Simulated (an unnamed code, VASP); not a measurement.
## Two plane-wave programs on CuW

```xyz
2
Lattice="2.7112 0.0000 0.0000 -1.3556 2.3479 0.0000 0.0000 0.0000 4.5376" Properties=species:S:1:pos:R:3 pbc="T T T"
Cu    0.0000    0.0000    0.0000
W     1.3556    0.7826    2.2688
```

Alike in both runs: task relaxation of cell and atoms; functional PBE; k mesh 24 × 24 × 12; occupations gaussian, width 0.1 eV; no spin polarisation.

```csv
,VASP,unnamed code
version,VASP 6.6.1,unnamed code
potentials or method,"VASP PAW PBE potentials, release 64 (Cu, W_sv)","scalar-relativistic, plane waves, PAW"
plane-wave cutoff (eV),600,420
valence electrons in the cell,25,33
```

The unnamed code gave:

```
gap on the k mesh at the Fermi level, each at its own relaxed structure (eV) : none
relaxed volume (Å³/atom)                                                     : 14.44
relaxed cell length with the largest relative difference (Å)                 : 4.545
```

Task: Estimate VASP's values.

Result: gap on the k mesh at the Fermi level, each at its own relaxed structure (eV): none; relaxed volume (Å³/atom): 14.50; relaxed cell length with the largest relative difference (Å): 4.555.

A gap of «none» marks a metal or a gap that the smearing closes. The two sets of potentials don't hold the same shells in valence.

Spin-orbit coupling is left out, which matters for the levels of W.

Run times:

- unnamed code: 198 s of wall time on 1 thread (processor not recorded), started by `dft run input.yaml --threads 1 --pin off --max-ram 2560MiB --backend cpu --events-out ev --progress --plain --runs-dir out`.

Each run was timed once on a shared host, so it is rough. The unnamed code's time covers its whole relaxation, of 4 steps. The unnamed code was a development build.
